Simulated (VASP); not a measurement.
# CoSn with PBE: from relaxation to properties, part 4 of 9

Aim: relax CoSn with PBE, compute its properties on that cell and hold them against experiment. The start is a computed cell from the Materials Project.

VASP 6.6.1, plane waves and PAW; the level of theory is named at each step.

So far. Step 6 (Magnetic order: antiferromagnetic, q = (1/2, 1/2, 0)): The energy lies +0.1 meV an atom from the first pattern, a difference of sampling, since both runs hold the same state. The moments fall under 0.1 μB, and the mesh shows no gap. Step 7 (The orders side by side): All patterns lost their moments. Runs that ended non-magnetic differ by up to 6.8 meV an atom among themselves, which is the error from the unlike meshes of the cells. The session goes on with moments started at or near zero.

**8. Full relaxation (PBE)**

This step: PBE, zero-moment start; plane waves and PAW (Co, Sn_d) (VASP 6.6.1).

System of this step: CoSn. It takes space group P6/mmm (No. 191, hexagonal). The conventional cell has a = 5.246 Å, b = 5.246 Å, c = 4.188 Å, α = 90.00°, β = 90.00°, γ = 120.00°. Co has 6 Sn at 2.58 to 2.62 Å and 4 Co at 2.62 Å nearest. Nearest to Sn lie 6 Co at 2.58 Å. Nearest to Sn lie 6 Co at 2.62 Å. Farther neighbours are not listed.

Properties are meant for the cell that this level of theory prefers, so cell and atoms are relaxed first (ISIF = 3) until forces and stress are small; EDIFFG sets the threshold.

The input, INCAR:

```
SYSTEM = CoSn
PREC = Accurate
ENCUT = 400
EDIFF = 1E-06
NELM = 100
ISMEAR = 1
SIGMA = 0.2
LREAL = .FALSE.
ALGO = Normal
GGA = PE
NBANDS = 45
ISPIN = 2
MAGMOM = -0 -0 -0 0 0 0
LASPH = .TRUE.
LMAXMIX = 4
LORBIT = 11
LWAVE = .FALSE.
LCHARG = .FALSE.
KPAR = 8
IBRION = 2
NSW = 60
ISIF = 3
EDIFFG = -0.01
```

The input, POSCAR:

```
CoSn
1.0
    5.2460399276      0.0000000000      0.0000000000
   -2.6230199638      4.5432038466      0.0000000000
    0.0000000000      0.0000000000      4.1875903000
Co Sn
3 3
Direct
    0.0000000000      0.5000000000      0.0000000000
    0.5000000000      0.5000000000      0.0000000000
    0.5000000000      0.0000000000      0.0000000000
    0.6666666700      0.3333333300      0.5000000000
    0.3333333300      0.6666666700      0.5000000000
    0.0000000000      0.0000000000      0.0000000000
```

The input, KPOINTS:

```
Automatic mesh
0
Gamma
6 6 7
0 0 0
```

Potentials, in the order of the species: Co and Sn_d (PBE family, release 64).

Run with:

```sh
$ mpirun -np 8 vasp_std
```

What it wrote:

```text
[... set-up lines as in an earlier step ...]
 entering main loop
       N       E                     dE             d eps       ncg     rms          rms(c)
DAV:   1     0.638321482739E+03    0.63832E+03   -0.26447E+04  5093   0.210E+03
DAV:   2     0.620197838327E+02   -0.57630E+03   -0.55718E+03  5040   0.535E+02
DAV:   3    -0.311460009092E+02   -0.93166E+02   -0.90552E+02  5243   0.201E+02
DAV:   4    -0.356031825609E+02   -0.44572E+01   -0.44321E+01  5719   0.507E+01
DAV:   5    -0.357371437255E+02   -0.13396E+00   -0.13394E+00  6859   0.782E+00    0.147E+01
DAV:   6    -0.369504440652E+02   -0.12133E+01   -0.23027E+01  5827   0.481E+01    0.145E+01
DAV:   7    -0.334423888819E+02    0.35081E+01   -0.12872E+01  5839   0.372E+01    0.509E+00
DAV:   8    -0.332198781656E+02    0.22251E+00   -0.12787E+00  5522   0.787E+00    0.126E+00
DAV:   9    -0.332036710499E+02    0.16207E-01   -0.13454E-01  5918   0.397E+00    0.398E-01
DAV:  10    -0.332032294315E+02    0.44162E-03   -0.14762E-02  5596   0.103E+00    0.241E-01
DAV:  11    -0.332028125483E+02    0.41688E-03   -0.11321E-03  6444   0.295E-01    0.748E-02
DAV:  12    -0.332028665700E+02   -0.54022E-04   -0.19618E-04  6110   0.102E-01    0.232E-02
DAV:  13    -0.332028698347E+02   -0.32647E-05   -0.17374E-05  5922   0.356E-02    0.130E-02
DAV:  14    -0.332028697873E+02    0.47356E-07   -0.25611E-06  4495   0.109E-02
   1 F= -.33202870E+02 E0= -.33214383E+02  d E =-.332029E+02  mag=     0.0000
 curvature:   0.00 expect dE= 0.000E+00 dE for cont linesearch  0.000E+00
 trial: gam= 0.00000 g(F)=  0.105E-43 g(S)=  0.132E+00 ort = 0.000E+00 (trialstep = 0.100E+01)
 search vector abs. value=  0.132E+00
 bond charge predicted
       N       E                     dE             d eps       ncg     rms          rms(c)
DAV:   1    -0.361043623281E+02   -0.29015E+01   -0.47361E+01  5478   0.843E+01    0.131E+01
DAV:   2    -0.392049517329E+02   -0.31006E+01   -0.44755E+01  5942   0.571E+01    0.191E+01
DAV:   3    -0.334640139342E+02    0.57409E+01   -0.15595E+01  5732   0.397E+01    0.409E+00
DAV:   4    -0.332297496372E+02    0.23426E+00   -0.99440E-01  6245   0.101E+01    0.122E+00
DAV:   5    -0.332011247621E+02    0.28625E-01   -0.62237E-02  6343   0.198E+00    0.402E-01
DAV:   6    -0.331984451728E+02    0.26796E-02   -0.62637E-03  5618   0.560E-01    0.310E-01
DAV:   7    -0.331976402945E+02    0.80488E-03   -0.88798E-04  6646   0.277E-01    0.135E-01
DAV:   8    -0.331972067010E+02    0.43359E-03   -0.74426E-04  5256   0.273E-01    0.251E-02
DAV:   9    -0.331972118254E+02   -0.51244E-05   -0.79317E-05  5398   0.849E-02    0.150E-02
DAV:  10    -0.331972128313E+02   -0.10059E-05   -0.68860E-06  6299   0.198E-02    0.494E-03
DAV:  11    -0.331972127716E+02    0.59742E-07   -0.80287E-07  3291   0.106E-02
   2 F= -.33197213E+02 E0= -.33209802E+02  d E =0.565702E-02  mag=    -0.0000
[...]
3 F= -.33232472E+02 E0= -.33244479E+02  d E =-.296024E-01  mag=    -0.0000
[...]
4 F= -.33232463E+02 E0= -.33244480E+02  d E =-.295936E-01  mag=     0.0000
 curvature:  -0.26 expect dE=-0.386E-04 dE for cont linesearch -0.860E-05
 ZBRENT: accuracy reached
 trial: gam= 0.00000 g(F)=  0.573E-43 g(S)=  0.147E-03 ort =-0.208E-02 (trialstep = 0.896E+00)
 search vector abs. value=  0.147E-03
 bond charge predicted
       N       E                     dE             d eps       ncg     rms          rms(c)
DAV:   1    -0.332335100211E+02   -0.10457E-02   -0.20664E-02  5788   0.136E+00    0.233E-01
DAV:   2    -0.332341106241E+02   -0.60060E-03   -0.78177E-03  5688   0.106E+00    0.304E-01
DAV:   3    -0.332326604861E+02    0.14501E-02   -0.41770E-03  5710   0.727E-01    0.841E-02
DAV:   4    -0.332325192941E+02    0.14119E-03   -0.35003E-04  6650   0.212E-01    0.161E-02
DAV:   5    -0.332325207746E+02   -0.14804E-05   -0.56892E-05  5522   0.834E-02    0.595E-03
DAV:   6    -0.332325215165E+02   -0.74198E-06   -0.62876E-06  5384   0.234E-02
   5 F= -.33232522E+02 E0= -.33244511E+02  d E =-.581571E-04  mag=    -0.0000
 trial-energy change:   -0.000058  1 .order   -0.000062   -0.000132    0.000008
 step:   0.8421(harm=  0.8421)  dis= 0.00000  next Energy=   -33.232525 (dE=-0.620E-04)
 reached required accuracy - stopping structural energy minimisation
```

Elapsed: 46 s, on 8 MPI ranks of Intel Xeon 6975P-C (Granite Rapids), shared host; peak memory 2.6 GiB; 6 min of CPU time.

Parts of OUTCAR (step 8):

```text
   k-points           NKPTS =     28   k-points in BZ     NKDIM =     28   number of bands    NBANDS=     45

   NELECT =      69.0000    total number of electrons

 E-fermi :   9.8322

 spin component 1
 k-point     1 :       0.0000    0.0000    0.0000
  band No.  band energies     occupation
    ...
     30       9.3629      1.00223
     31       9.3953      1.00421
     32       9.3953      1.00421
     33       9.4020      1.00476
     34       9.4020      1.00476
     35      10.3284     -0.00126
     36      10.4021     -0.00021
     37      11.1576     -0.00000
     38      11.1576     -0.00000
     39      12.7479     -0.00000
    ...

 k-point     2 :       0.1667    0.0000    0.0000
  band No.  band energies     occupation
    ...
     30       9.2894      1.00042
     31       9.3819      1.00327
     32       9.3945      1.00415
     33       9.4780      1.01557
     34       9.5869      1.03546
     35      10.3444     -0.00088
     36      10.7383     -0.00000
     37      11.2945     -0.00000
     38      11.5177     -0.00000
     39      12.9637     -0.00000
    ...

  Total        0.0317718      0.0317718      0.0117471      0.0000000      0.0000000      0.0000000
  in kB        0.4969906      0.4969906      0.1837545      0.0000000      0.0000000      0.0000000
  external PRESSURE =       0.3925786 kB  Pullay stress =       0.0000000 kB

 POSITION                                       TOTAL-FORCE (eV/Angst)
 -----------------------------------------------------------------------------------
     -1.32378      2.29286      4.21813        -0.000000      0.000000      0.000000
      1.32378      2.29286      4.21813        -0.000000      0.000000      0.000000
      2.64757      0.00000      4.21813        -0.000000      0.000000      0.000000
      2.64757      1.52857      2.10906         0.000000      0.000000     -0.000000
     -0.00000      3.05715      2.10906        -0.000000     -0.000000      0.000000
     -0.00000     -0.00000      4.21813         0.000000      0.000000      0.000000
 -----------------------------------------------------------------------------------
    total drift:                                0.000000      0.000000      0.000000

  FREE ENERGIE OF THE ION-ELECTRON SYSTEM (eV)
  ---------------------------------------------------
  free  energy   TOTEN  =       -33.2325215165 eV

  energy  without entropy=      -33.2684910845  energy(sigma->0) =      -33.24451137

 reached required accuracy - stopping structural energy minimisation

 magnetization (x)
# of ion       s       p       d       tot
------------------------------------------
    1       -0.000  -0.000  -0.000  -0.000
    2       -0.000  -0.000  -0.000  -0.000
    3       -0.000  -0.000  -0.000  -0.000
    4        0.000  -0.000  -0.000  -0.000
    5        0.000  -0.000  -0.000  -0.000
    6        0.000   0.000  -0.000   0.000
--------------------------------------------------
tot          0.000  -0.000  -0.000  -0.000

[... 5 parts as in an earlier step ...]

[... 11 further parts left out ...]
```

CONTCAR:

```
CoSn
   1.00000000000000
     5.2951360506024816    0.0000000000000000   -0.0000000000000000
    -2.6475680253012408    4.5857223363483426    0.0000000000000000
    -0.0000000000000000   -0.0000000000000000    4.2181290092308608
  Co              Sn
     3     3
Direct
     0.0000000000000000    0.5000000000000000    1.0000000000000000
     0.5000000000000000    0.5000000000000000    1.0000000000000000
     0.5000000000000000    0.0000000000000000    1.0000000000000000
     0.6666666699999979    0.3333333300000021    0.5000000000000000
     0.3333333300000021    0.6666666699999979    0.5000000000000000
     0.0000000000000000    0.0000000000000000    1.0000000000000000
```

This run allows spin, but its moments start at zero, where symmetry between the spins tends to hold them, although Co can carry a moment. Its electron count is odd, so without a moment it is a metal by construction. The run keeps the 24 symmetry operations of its start, so it cannot find a distortion of lower symmetry.

The steps of the relaxation:

| step | energy less that of the first step (eV) | largest force (eV/Å) | pressure (GPa) | volume (Å³) |
| --- | --- | --- | --- | --- |
| 1 | 0.0000 | 0.0000 | 3.75 | 99.81 |
| 2 | 0.0057 | 0.0000 | -3.57 | 105.53 |
| 3 | -0.0296 | 0.0000 | 0.03 | 102.46 |
| 4 | -0.0296 | 0.0000 | -0.06 | 102.51 |
| 5 | -0.0297 | 0.0000 | 0.04 | 102.42 |

| conventional cell, symmetrised | before | after | change |
| --- | --- | --- | --- |
| a (Å) | 5.246 | 5.295 | +0.9 % |
| b (Å) | 5.246 | 5.295 | +0.9 % |
| c (Å) | 4.188 | 4.218 | +0.7 % |
| volume (Å³/atom) | 16.63 | 17.07 | +2.6 % |

The relaxed structure:

```cif
data_structure
_symmetry_space_group_name_H-M 'P 1'
_symmetry_Int_Tables_number 1
_cell_length_a 5.2951
_cell_length_b 5.2951
_cell_length_c 4.2181
_cell_angle_alpha 90.000
_cell_angle_beta 90.000
_cell_angle_gamma 120.000
_cell_volume 102.42
loop_
_atom_site_label
_atom_site_type_symbol
_atom_site_fract_x
_atom_site_fract_y
_atom_site_fract_z
_atom_site_occupancy
Co1 Co 0.00000 0.50000 0.00000 1
Co2 Co 0.50000 0.50000 0.00000 1
Co3 Co 0.50000 0.00000 0.00000 1
Sn4 Sn 0.66667 0.33333 0.50000 1
Sn5 Sn 0.33333 0.66667 0.50000 1
Sn6 Sn 0.00000 0.00000 0.00000 1
```

Numbers from this step:

| Property | Result |
| --- | --- |
| electrons | 69 |
| bands | 45 |
| irreducible k-points | 28 |
| symmetry operations | 24 |
| free energy (TOTEN) | -33.23 eV |
| energy at zero smearing | -33.24 eV |
| Fermi energy | 9.832 eV |
| pressure | 0.03926 GPa |
| SCF cycles over all ionic steps | 46 |

It ends with forces that vanish by symmetry and a pressure of 0.04 GPa.

**9. Second relaxation**

The basis stayed that of the start cell while the cell moved. A rerun from the cell reached resets it; the error of the finite cutoff stays. The mesh changes with the cell too.

INCAR is that of step 8.

POSCAR: that of step 8 with these lines changed.

```diff
@@ -2,5 +2,5 @@
 1.0
-    5.2460399276      0.0000000000      0.0000000000
-   -2.6230199638      4.5432038466      0.0000000000
-    0.0000000000      0.0000000000      4.1875903000
+    5.2951360506      0.0000000000      0.0000000000
+   -2.6475680253      4.5857223363      0.0000000000
+    0.0000000000      0.0000000000      4.2181290092
 Co Sn
```

The input, KPOINTS:

```
Automatic mesh
0
Gamma
6 6 6
0 0 0
```

Run with:

```sh
$ mpirun -np 8 vasp_std
```

What it wrote:

```text
[... set-up lines as in an earlier step ...]
 entering main loop
       N       E                     dE             d eps       ncg     rms          rms(c)
DAV:   1     0.640790166965E+03    0.64079E+03   -0.26579E+04  5090   0.208E+03
DAV:   2     0.635324965434E+02   -0.57726E+03   -0.55861E+03  5040   0.538E+02
DAV:   3    -0.310235044210E+02   -0.94556E+02   -0.91830E+02  5200   0.202E+02
DAV:   4    -0.356141150186E+02   -0.45906E+01   -0.45620E+01  5726   0.511E+01
DAV:   5    -0.357514656571E+02   -0.13735E+00   -0.13733E+00  6887   0.794E+00    0.145E+01
DAV:   6    -0.374797872840E+02   -0.17283E+01   -0.25110E+01  5889   0.498E+01    0.160E+01
DAV:   7    -0.334240683407E+02    0.40557E+01   -0.14779E+01  5738   0.383E+01    0.485E+00
DAV:   8    -0.332255409635E+02    0.19853E+00   -0.12939E+00  5631   0.760E+00    0.134E+00
DAV:   9    -0.332065659158E+02    0.18975E-01   -0.13100E-01  5842   0.382E+00    0.420E-01
DAV:  10    -0.332059092419E+02    0.65667E-03   -0.13550E-02  5809   0.926E-01    0.250E-01
DAV:  11    -0.332054714370E+02    0.43780E-03   -0.10525E-03  6080   0.277E-01    0.755E-02
DAV:  12    -0.332055324717E+02   -0.61035E-04   -0.19762E-04  6183   0.984E-02    0.234E-02
DAV:  13    -0.332055365765E+02   -0.41048E-05   -0.14707E-05  5800   0.312E-02    0.131E-02
DAV:  14    -0.332055365481E+02    0.28446E-07   -0.22977E-06  4595   0.995E-03
   1 F= -.33205537E+02 E0= -.33210466E+02  d E =-.332055E+02  mag=     0.0000
 curvature:   0.00 expect dE= 0.000E+00 dE for cont linesearch  0.000E+00
 trial: gam= 0.00000 g(F)=  0.191E-43 g(S)=  0.125E-02 ort = 0.000E+00 (trialstep = 0.100E+01)
 search vector abs. value=  0.125E-02
 bond charge predicted
       N       E                     dE             d eps       ncg     rms          rms(c)
DAV:   1    -0.332249030162E+02   -0.19366E-01   -0.32801E-01  5556   0.635E+00    0.107E+00
DAV:   2    -0.332433978990E+02   -0.18495E-01   -0.18298E-01  5656   0.475E+00    0.150E+00
DAV:   3    -0.332076860695E+02    0.35712E-01   -0.97175E-02  5795   0.342E+00    0.344E-01
DAV:   4    -0.332056363613E+02    0.20497E-02   -0.64177E-03  6582   0.811E-01    0.670E-02
DAV:   5    -0.332055402070E+02    0.96154E-04   -0.60720E-04  5960   0.251E-01    0.184E-02
DAV:   6    -0.332055280321E+02    0.12175E-04   -0.57745E-05  5760   0.682E-02    0.976E-03
DAV:   7    -0.332055275271E+02    0.50504E-06   -0.40263E-06  5192   0.197E-02
   2 F= -.33205528E+02 E0= -.33210372E+02  d E =0.902100E-05  mag=     0.0000
[...]
3 F= -.33205785E+02 E0= -.33210674E+02  d E =-.248680E-03  mag=    -0.0000
[...]
4 F= -.33205780E+02 E0= -.33210663E+02  d E =-.243893E-03  mag=     0.0000
[...]
5 F= -.33205783E+02 E0= -.33210667E+02  d E =-.245987E-03  mag=    -0.0000
[...]
6 F= -.33205784E+02 E0= -.33210670E+02  d E =-.247428E-03  mag=     0.0000
 curvature:  -0.28 expect dE=-0.459E-04 dE for cont linesearch -0.131E-07
 trial: gam= 0.13970 g(F)=  0.635E-43 g(S)=  0.167E-03 ort =-0.772E-05 (trialstep = 0.904E+00)
 search vector abs. value=  0.189E-03
 bond charge predicted
       N       E                     dE             d eps       ncg     rms          rms(c)
DAV:   1    -0.332066579553E+02   -0.87345E-03   -0.20810E-02  5735   0.111E+00    0.191E-01
DAV:   2    -0.332066213729E+02    0.36582E-04   -0.38492E-03  5806   0.851E-01    0.202E-01
DAV:   3    -0.332060293383E+02    0.59203E-03   -0.20720E-03  5668   0.520E-01    0.878E-02
DAV:   4    -0.332058648544E+02    0.16448E-03   -0.27745E-04  6656   0.197E-01    0.157E-02
DAV:   5    -0.332058657318E+02   -0.87743E-06   -0.54698E-05  5627   0.750E-02    0.604E-03
DAV:   6    -0.332058664803E+02   -0.74849E-06   -0.66260E-06  5188   0.233E-02
   7 F= -.33205866E+02 E0= -.33210672E+02  d E =-.825042E-04  mag=    -0.0000
 trial-energy change:   -0.000083  1 .order   -0.000077   -0.000150   -0.000005
 step:   0.9308(harm=  0.9365)  dis= 0.00000  next Energy=   -33.205867 (dE=-0.826E-04)
 reached required accuracy - stopping structural energy minimisation
```

Elapsed: 50 s, on 8 MPI ranks; peak memory 2.6 GiB.

OUTCAR, selected parts (step 9):

```text
   ENCUT  =  400.0 eV  29.40 Ry    5.42 a.u.   8.64  8.64  6.88*2*pi/ulx,y,z

   NELECT =      69.0000    total number of electrons

 E-fermi :   9.7616

 spin component 1
 k-point     1 :       0.0000    0.0000    0.0000
  band No.  band energies     occupation
    ...
     30       9.3302      1.00466
     31       9.3579      1.00753
     32       9.3579      1.00753
     33       9.3828      1.01109
     34       9.3828      1.01109
     35      10.2939     -0.00055
     36      10.3655     -0.00008
     37      11.1309     -0.00000
     38      11.1309     -0.00000
     39      12.6989     -0.00000
    ...

 k-point     2 :       0.1667    0.0000    0.0000
  band No.  band energies     occupation
    ...
     30       9.2585      1.00108
     31       9.3460      1.00616
     32       9.3737      1.00967
     33       9.4431      1.02340
     34       9.5636      1.02407
     35      10.3109     -0.00036
     36      10.7038     -0.00000
     37      11.2678     -0.00000
     38      11.4898     -0.00000
     39      12.9195     -0.00000
    ...

  Total       -0.0175618     -0.0175618     -0.0244860      0.0000000      0.0000000     -0.0000000
  in kB       -0.2742363     -0.2742363     -0.3823629      0.0000000      0.0000000     -0.0000000
  external PRESSURE =      -0.3102785 kB  Pullay stress =       0.0000000 kB

 POSITION                                       TOTAL-FORCE (eV/Angst)
 -----------------------------------------------------------------------------------
      3.97029      2.29225      0.00000         0.000000      0.000000     -0.000000
      1.32343      2.29225      0.00000         0.000000      0.000000     -0.000000
      2.64686     -0.00000      0.00000         0.000000      0.000000     -0.000000
      2.64686      1.52817      2.11383         0.000000      0.000000      0.000000
     -0.00000      3.05633      2.11383        -0.000000     -0.000000     -0.000000
      5.29372     -0.00000      0.00000         0.000000      0.000000     -0.000000
 -----------------------------------------------------------------------------------
    total drift:                                0.000000      0.000000     -0.000000

  FREE ENERGIE OF THE ION-ELECTRON SYSTEM (eV)
  ---------------------------------------------------
  free  energy   TOTEN  =       -33.2058664803 eV

  energy  without entropy=      -33.2202844213  energy(sigma->0) =      -33.21067246

 magnetization (x)
# of ion       s       p       d       tot
------------------------------------------
    1       -0.000  -0.000  -0.000  -0.000
    2       -0.000  -0.000  -0.000  -0.000
    3       -0.000  -0.000  -0.000  -0.000
    4        0.000   0.000   0.000   0.000
    5        0.000   0.000   0.000   0.000
    6        0.000   0.000   0.000   0.000
--------------------------------------------------
tot         -0.000  -0.000  -0.000  -0.000

[... 4 parts as in an earlier step ...]

[... 13 further parts left out ...]
```

The steps of the relaxation:

| step | energy less that of the first step (eV) | largest force (eV/Å) | pressure (GPa) | volume (Å³) |
| --- | --- | --- | --- | --- |
| 1 | 0.0000 | 0.0000 | 0.28 | 102.42 |
| 2 | 0.0000 | 0.0000 | -0.47 | 102.87 |
| 3 | -0.0002 | 0.0000 | -0.02 | 102.65 |
| 4 | -0.0002 | 0.0000 | -0.11 | 102.68 |
| 5 | -0.0002 | 0.0000 | -0.09 | 102.67 |
| 6 | -0.0002 | 0.0000 | -0.08 | 102.66 |
| 7 | -0.0003 | 0.0000 | -0.03 | 102.60 |

| conventional cell, symmetrised | before | after | change |
| --- | --- | --- | --- |
| a (Å) | 5.295 | 5.294 | -0.0 % |
| b (Å) | 5.295 | 5.294 | -0.0 % |
| c (Å) | 4.218 | 4.228 | +0.2 % |
| volume (Å³/atom) | 17.07 | 17.10 | +0.2 % |

The relaxed structure:

```cif
data_structure
_symmetry_space_group_name_H-M 'P 1'
_symmetry_Int_Tables_number 1
_cell_length_a 5.2937
_cell_length_b 5.2937
_cell_length_c 4.2277
_cell_angle_alpha 90.000
_cell_angle_beta 90.000
_cell_angle_gamma 120.000
_cell_volume 102.60
loop_
_atom_site_label
_atom_site_type_symbol
_atom_site_fract_x
_atom_site_fract_y
_atom_site_fract_z
_atom_site_occupancy
Co1 Co 0.00000 0.50000 0.00000 1
Co2 Co 0.50000 0.50000 0.00000 1
Co3 Co 0.50000 0.00000 0.00000 1
Sn4 Sn 0.66667 0.33333 0.50000 1
Sn5 Sn 0.33333 0.66667 0.50000 1
Sn6 Sn 0.00000 0.00000 0.00000 1
```

This step gave:

```yaml
free_energy_toten: -33.21 eV
energy_at_zero_smearing: -33.21 eV
fermi_energy: 9.762 eV
pressure: -0.03103 GPa
scf_cycles_over_all_ionic_steps: 48
```

It ends with forces that vanish by symmetry and a pressure of -0.03 GPa.

(Continued in part 5 of 9.)

[Lines on the potential files, build, host, timing and source positions are cut from VASP's logs without a mark.]

[Logs are printed without paths, hosts, clocks, repeated set-up lines and the standing remarks that a program may print on its own settings, such as how far it seeks lower states.]

[Hosts, paths, dates, database ids (printed as entryN), source tags and the programs' standing remarks are cut or masked in the printed files.]

[A measured line is paired with the nearest computed mode of its activity, which favours agreement.]

[In band tables of VASP the shares of atoms and orbitals are scaled to a sum of 1 inside the atoms' spheres.]
